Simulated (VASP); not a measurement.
Calculation: PBE GGA, VASP's PBE PAW potentials (set 64) (plane waves; VASP).

Input for VASP

**KPOINTS**
```
Automatic mesh
0
Gamma
10 10 9
0 0 0
```

**POSCAR**
```
P
1.0
  1.6814970513  -4.6593157441   0.0000000000
  1.6814970513   4.6593157441   0.0000000000
  0.0000000000   0.0000000000   3.4731406507
P
4
direct
  0.1172963320   0.8827036680   0.9574785843
  0.3827036680   0.6172963320   0.4574785843
  0.6172963320   0.3827036680   0.5425214157
  0.8827036680   0.1172963320   0.0425214157
```

INCAR:
```
ISMEAR=1   ! Methfessel-Paxton
SIGMA=0.1   ! width (eV)
ISIF=3   ! ions, shape and volume
LCHARG=.FALSE.
IBRION=2   ! conjugate gradients
PREC=Accurate
NELM=100   ! most electronic steps
EDIFFG=-0.02   ! ionic stop
LWAVE=.FALSE.
NSW=40
GGA=PE   ! PBE
EDIFF=1E-6
ALGO=Normal
LREAL=.FALSE.   ! projection in real space or not
LASPH=.TRUE.   ! aspherical one-centre terms
PSTRESS=300   ! kbar
SYSTEM=P
ENCUT=500   ! plane-wave cut-off (eV)
```

POTCAR, in this order: P (PBE.64 set). Program: vasp_std.

What VASP printed:

**OUTCAR**
```
 ion  position               nearest neighbor table
   1  0.117  0.883  0.957-   4 2.21   3 2.21   3 2.21   3 2.64   3 2.64
   2  0.383  0.617  0.457-   3 2.21   4 2.21   4 2.21   4 2.64   4 2.64
   3  0.617  0.383  0.543-   2 2.21   1 2.21   1 2.21   1 2.64   1 2.64
   4  0.883  0.117  0.043-   1 2.21   2 2.21   2 2.21   2 2.64   2 2.64
  LATTYP: Found a base centered orthorhombic cell.
 ALAT       =     3.3629941026
 B/A-ratio  =     2.7709330448
 C/A-ratio  =     1.0327525249
 Subroutine PRICEL returns:
 Original cell was already a primitive cell.
 Subroutine GETGRP returns: Found  8 space group operations
The static configuration has the point symmetry C_2h.
 The point group associated with its full space group is D_2h.
The dynamic configuration has the point symmetry C_2h.
 Subroutine INISYM returns: Found  8 space group operations
 Subroutine IBZKPT returns following result:
 Found    155 irreducible k-points:

 Following reciprocal coordinates:
            Coordinates               Weight
  0.000000  0.000000  0.000000      1.000000
  0.100000  0.000000  0.000000      4.000000
  0.200000  0.000000  0.000000      4.000000
  0.300000  0.000000  0.000000      4.000000
  0.400000  0.000000  0.000000      4.000000
  0.500000  0.000000  0.000000      2.000000
  0.100000  0.100000  0.000000      2.000000
  0.200000  0.100000  0.000000      4.000000
  0.300000  0.100000  0.000000      4.000000
  0.400000  0.100000  0.000000      4.000000
  0.500000  0.100000  0.000000      4.000000
 -0.400000  0.100000  0.000000      4.000000
 -0.300000  0.100000  0.000000      4.000000
 -0.200000  0.100000  0.000000      4.000000
 -0.100000  0.100000  0.000000      2.000000
  0.200000  0.200000  0.000000      2.000000
  0.300000  0.200000  0.000000      4.000000
  0.400000  0.200000  0.000000      4.000000
  0.500000  0.200000  0.000000      4.000000
...
```

OSZICAR:
```
...
       N       E                     dE             d eps       ncg     rms          rms(c)
DAV:   1    -0.196769891763E+02    0.41870E-02   -0.58914E-03  4676   0.496E-01    0.620E-02
DAV:   2    -0.196770118865E+02   -0.22710E-04   -0.33417E-04  5824   0.138E-01    0.168E-02
DAV:   3    -0.196770057063E+02    0.61802E-05   -0.66062E-06  5278   0.204E-02    0.818E-03
DAV:   4    -0.196770043591E+02    0.13472E-05   -0.49110E-06  5338   0.149E-02    0.331E-03
DAV:   5    -0.196770045637E+02   -0.20465E-06   -0.68024E-07  2524   0.630E-03
   7 F= -.10350545E+02 E0= -.10350402E+02  d E =-.136859E-01
       N       E                     dE             d eps       ncg     rms          rms(c)
DAV:   1    -0.196709171119E+02    0.60872E-02   -0.10108E+00  5060   0.630E+00    0.714E-01
DAV:   2    -0.196671673434E+02    0.37498E-02   -0.47687E-02  5710   0.166E+00    0.301E-01
DAV:   3    -0.196636865872E+02    0.34808E-02   -0.52508E-03  5534   0.495E-01    0.753E-02
DAV:   4    -0.196636279916E+02    0.58596E-04   -0.88104E-04  5510   0.205E-01    0.391E-02
DAV:   5    -0.196636309212E+02   -0.29296E-05   -0.23081E-05  5456   0.360E-02    0.218E-02
DAV:   6    -0.196636324873E+02   -0.15661E-05   -0.21016E-06  3840   0.113E-02    0.404E-03
DAV:   7    -0.196636325564E+02   -0.69085E-07   -0.50700E-07  2902   0.568E-03
   8 F= -.10360362E+02 E0= -.10360232E+02  d E =-.981680E-02
       N       E                     dE             d eps       ncg     rms          rms(c)
DAV:   1    -0.196603858159E+02    0.32467E-02   -0.25017E-02  5078   0.101E+00    0.114E-01
DAV:   2    -0.196602870644E+02    0.98751E-04   -0.12140E-03  5698   0.265E-01    0.488E-02
DAV:   3    -0.196601969896E+02    0.90075E-04   -0.13741E-04  5540   0.801E-02    0.115E-02
DAV:   4    -0.196601958550E+02    0.11346E-05   -0.21536E-05  5480   0.322E-02    0.605E-03
DAV:   5    -0.196601960124E+02   -0.15735E-06   -0.54882E-07  2992   0.572E-03
   9 F= -.10360734E+02 E0= -.10360574E+02  d E =-.101893E-01
       N       E                     dE             d eps       ncg     rms          rms(c)
DAV:   1    -0.196537053979E+02    0.64905E-02   -0.10124E-01  5078   0.202E+00    0.232E-01
DAV:   2    -0.196533106617E+02    0.39474E-03   -0.49109E-03  5710   0.533E-01    0.977E-02
DAV:   3    -0.196529579520E+02    0.35271E-03   -0.52996E-04  5534   0.158E-01    0.238E-02
DAV:   4    -0.196529519989E+02    0.59531E-05   -0.87048E-05  5540   0.647E-02    0.122E-02
DAV:   5    -0.196529525281E+02   -0.52922E-06   -0.27507E-06  4806   0.123E-02
  10 F= -.10361230E+02 E0= -.10361092E+02  d E =-.106851E-01
       N       E                     dE             d eps       ncg     rms          rms(c)
DAV:   1    -0.196392471101E+02    0.13705E-01   -0.41141E-01  5102   0.405E+00    0.487E-01
DAV:   2    -0.196373197038E+02    0.19274E-02   -0.19912E-02  5674   0.108E+00    0.201E-01
DAV:   3    -0.196358177775E+02    0.15019E-02   -0.22403E-03  5528   0.324E-01    0.496E-02
DAV:   4    -0.196357876424E+02    0.30135E-04   -0.38046E-04  5510   0.135E-01    0.248E-02
DAV:   5    -0.196357894106E+02   -0.17682E-05   -0.13514E-05  5408   0.270E-02    0.138E-02
DAV:   6    -0.196357900486E+02   -0.63802E-06   -0.79501E-07  3160   0.696E-03
  11 F= -.10360030E+02 E0= -.10360044E+02  d E =-.948489E-02
       N       E                     dE             d eps       ncg     rms          rms(c)
DAV:   1    -0.196532384550E+02   -0.17449E-01   -0.29679E-01  5090   0.349E+00    0.404E-01
DAV:   2    -0.196518899705E+02    0.13485E-02   -0.14612E-02  5704   0.921E-01    0.173E-01
DAV:   3    -0.196507685753E+02    0.11214E-02   -0.17604E-03  5528   0.287E-01    0.382E-02
DAV:   4    -0.196507581000E+02    0.10475E-04   -0.26456E-04  5522   0.114E-01    0.205E-02
DAV:   5    -0.196507587111E+02   -0.61105E-06   -0.77096E-06  5378   0.206E-02
  12 F= -.10361293E+02 E0= -.10361162E+02  d E =-.107483E-01
       N       E                     dE             d eps       ncg     rms          rms(c)
DAV:   1    -0.196447851756E+02    0.59729E-02   -0.32118E-01  4670   0.367E+00    0.414E-01
DAV:   2    -0.196461329107E+02   -0.13477E-02   -0.18469E-02  5760   0.101E+00    0.120E-01
DAV:   3    -0.196459206514E+02    0.21226E-03   -0.33262E-04  5344   0.141E-01    0.570E-02
DAV:   4    -0.196458877026E+02    0.32949E-04   -0.13514E-04  5706   0.787E-02    0.197E-02
DAV:   5    -0.196458879138E+02   -0.21112E-06   -0.13398E-05  5102   0.266E-02    0.122E-02
DAV:   6    -0.196458879646E+02   -0.50799E-07   -0.62958E-07  2920   0.595E-03
  13 F= -.10364458E+02 E0= -.10364490E+02  d E =-.316522E-02
       N       E                     dE             d eps       ncg     rms          rms(c)
DAV:   1    -0.196321850565E+02    0.13703E-01   -0.66024E-01  4676   0.524E+00    0.608E-01
DAV:   2    -0.196351503944E+02   -0.29653E-02   -0.38561E-02  5748   0.146E+00    0.164E-01
DAV:   3    -0.196347157020E+02    0.43469E-03   -0.62480E-04  5376   0.196E-01    0.799E-02
DAV:   4    -0.196346419470E+02    0.73755E-04   -0.30621E-04  5730   0.118E-01    0.250E-02
DAV:   5    -0.196346425869E+02   -0.63999E-06   -0.34364E-05  5162   0.426E-02    0.189E-02
DAV:   6    -0.196346427883E+02   -0.20139E-06   -0.13465E-06  3614   0.878E-03
  14 F= -.10364753E+02 E0= -.10364754E+02  d E =-.345951E-02
       N       E                     dE             d eps       ncg     rms          rms(c)
DAV:   1    -0.196402077017E+02   -0.55651E-02   -0.14959E-01  4670   0.251E+00    0.286E-01
DAV:   2    -0.196409123099E+02   -0.70461E-03   -0.89045E-03  5754   0.698E-01    0.791E-02
DAV:   3    -0.196408167061E+02    0.95604E-04   -0.13953E-04  5364   0.929E-02    0.381E-02
DAV:   4    -0.196408013360E+02    0.15370E-04   -0.66259E-05  5688   0.550E-02    0.113E-02
DAV:   5    -0.196408011279E+02    0.20801E-06   -0.72416E-06  4934   0.195E-02
  15 F= -.10365391E+02 E0= -.10365499E+02  d E =-.409745E-02
       N       E                     dE             d eps       ncg     rms          rms(c)
DAV:   1    -0.196159994572E+02    0.24802E-01   -0.42695E-01  5012   0.422E+00    0.532E-01
DAV:   2    -0.196166149033E+02   -0.61545E-03   -0.22520E-02  5620   0.113E+00    0.166E-01
DAV:   3    -0.196158932226E+02    0.72168E-03   -0.74252E-04  5494   0.205E-01    0.716E-02
DAV:   4    -0.196157861632E+02    0.10706E-03   -0.38654E-04  5492   0.132E-01    0.245E-02
DAV:   5    -0.196157882444E+02   -0.20813E-05   -0.33623E-05  5288   0.429E-02    0.181E-02
DAV:   6    -0.196157887790E+02   -0.53452E-06   -0.10942E-06  3150   0.847E-03
  16 F= -.10366294E+02 E0= -.10366273E+02  d E =-.903187E-03
       N       E                     dE             d eps       ncg     rms          rms(c)
DAV:   1    -0.196236182911E+02   -0.78300E-02   -0.37060E-02  5006   0.125E+00    0.158E-01
DAV:   2    -0.196236825593E+02   -0.64268E-04   -0.19895E-03  5626   0.336E-01    0.498E-02
DAV:   3    -0.196236215391E+02    0.61020E-04   -0.64090E-05  5482   0.604E-02    0.214E-02
DAV:   4    -0.196236126671E+02    0.88720E-05   -0.33681E-05  5498   0.390E-02    0.689E-03
DAV:   5    -0.196236125626E+02    0.10447E-06   -0.29623E-06  4272   0.128E-02
  17 F= -.10366454E+02 E0= -.10366427E+02  d E =-.106328E-02
       N       E                     dE             d eps       ncg     rms          rms(c)
DAV:   1    -0.196016101274E+02    0.22003E-01   -0.98660E-02  4502   0.197E+00    0.211E-01
DAV:   2    -0.196017659552E+02   -0.15583E-03   -0.54937E-03  5794   0.574E-01    0.768E-02
DAV:   3    -0.196016097337E+02    0.15622E-03   -0.18892E-04  5244   0.100E-01    0.305E-02
DAV:   4    -0.196015851459E+02    0.24588E-04   -0.72305E-05  5612   0.573E-02    0.180E-02
DAV:   5    -0.196015851752E+02   -0.29356E-07   -0.42104E-06  4846   0.149E-02
  18 F= -.10367430E+02 E0= -.10367393E+02  d E =-.975681E-03
```

OUTCAR:
```
------------------------ aborting loop because EDIFF is reached ----------------------------------------
  FORCE on cell =-STRESS in cart. coord.  units (eV):
  Direction    XX          YY          ZZ          XY          YZ          ZX
  --------------------------------------------------------------------------------------
  Total        9.3127331      9.1659837      9.1646668      0.0000000     -0.0000000      0.0000000
  in kB      302.5528339    297.7852275    297.7424460      0.0000000     -0.0000000      0.0000000
  external PRESSURE =      -0.6398309 kB  Pullay stress =     300.0000000 kB
  volume of cell :       49.32
      direct lattice vectors                 reciprocal lattice vectors
     1.627568039 -4.604067513  0.000000000     0.307206819 -0.108599624 -0.000000000
     1.627568039  4.604067513 -0.000000000     0.307206819  0.108599624  0.000000000
     0.000000000 -0.000000000  3.290604443     0.000000000  0.000000000  0.303895536
 POSITION                                       TOTAL-FORCE (eV/Angst)
 -----------------------------------------------------------------------------------
      1.62757      3.49843      3.24834         0.000000     -0.009348      0.013269
      1.62757      1.10563      1.60304         0.000000      0.009348      0.013269
      1.62757     -1.10563      1.68757         0.000000     -0.009348     -0.013269
      1.62757     -3.49843      0.04226         0.000000      0.009348     -0.013269
 -----------------------------------------------------------------------------------
    total drift:                                0.000000      0.000000      0.000000
  FREE ENERGIE OF THE ION-ELECTRON SYSTEM (eV)
  ---------------------------------------------------
  free  energy   TOTEN  =       -19.6015851752 eV

  energy  without entropy=      -19.6014762552  energy(sigma->0) =      -19.60154887
  enthalpy is  TOTEN    =       -10.3674296675 eV   P V=        9.2341555077

 reached required accuracy - stopping structural energy minimisation
```
(Selected blocks of OUTCAR.)

File CONTCAR:
```
P
   1.00000000000000
     1.6275680391210872   -4.6040675128879052    0.0000000000000000
     1.6275680391210872    4.6040675128879052   -0.0000000000000000
     0.0000000000000000   -0.0000000000000000    3.2906044425294443
  P
     4
Direct
     0.1200714524281730    0.8799285475718271    0.9871560200386857
     0.3799285475718270    0.6200714524281729    0.4871560200386855
     0.6200714524281729    0.3799285475718270    0.5128439799613143
     0.8799285475718271    0.1200714524281730    0.0128439799613144
```

OUTCAR:
```
 val. band max:       12.1224096551   @ k =  -0.4000   0.1000   0.0000

 cond. band min:      12.1381968374   @ k =  -0.3000   0.3000   0.1111


 Fermi energy:        12.1252813350

 k-point     1 :       0.0000    0.0000    0.0000
  band No.  band energies     occupation
      1      -6.1658      2.00000
      2      -0.9141      2.00000
      3       2.2336      2.00000
      4       5.3521      2.00000
      5       5.8982      2.00000
      6       7.0964      2.00000
      7       7.8144      2.00000
      8       9.6093      2.00000
      9       9.7354      2.00000
     10      11.1963      2.00000
     11      14.3457      0.00000
     12      15.1035      0.00000
     13      15.9887      0.00000
     14      17.7876      0.00000

 k-point     2 :       0.1000    0.0000    0.0000
  band No.  band energies     occupation
      1      -6.0184      2.00000
      2      -0.8947      2.00000
      3       2.4973      2.00000
      4       4.3992      2.00000
      5       6.0375      2.00000
      6       6.3195      2.00000
      7       7.5501      2.00000
      8       9.8056      2.00000
      9      11.0146      2.00000
     10      11.7097      2.00000
     11      14.5501      0.00000
     12      15.5865      0.00000
     13      16.1545      0.00000
     14      16.9929      0.00000

 k-point     3 :       0.2000    0.0000    0.0000
  band No.  band energies     occupation
      1      -5.5771      2.00000
      2      -0.7908      2.00000
      3       2.6348      2.00000
      4       3.2391      2.00000
      5       4.5061      2.00000
      6       6.4555      2.00000
      7       8.1713      2.00000
      8      10.0248      2.00000
      9      11.7202      2.00000
     10      12.8991     -0.00000
     11      14.7457      0.00000
     12      15.6016      0.00000
     13      15.9317      0.00000
     14      16.0476      0.00000

 k-point     4 :       0.3000    0.0000    0.0000
  band No.  band energies     occupation
...
```

Energy and stress use the plane-wave basis of the starting cell.

The compound is P, started from a compressed black structure. This run relaxes it under an external pressure of 30 GPa, where real phosphorus is simple cubic. Here too the layers have merged and the cell has almost become simple cubic. The run stopped on its force threshold while the enthalpy was still falling slightly, so the small distortion that is left may be only unfinished relaxation, not a stable black phase. Symmetry was kept, so distortions that lower it aren't found.
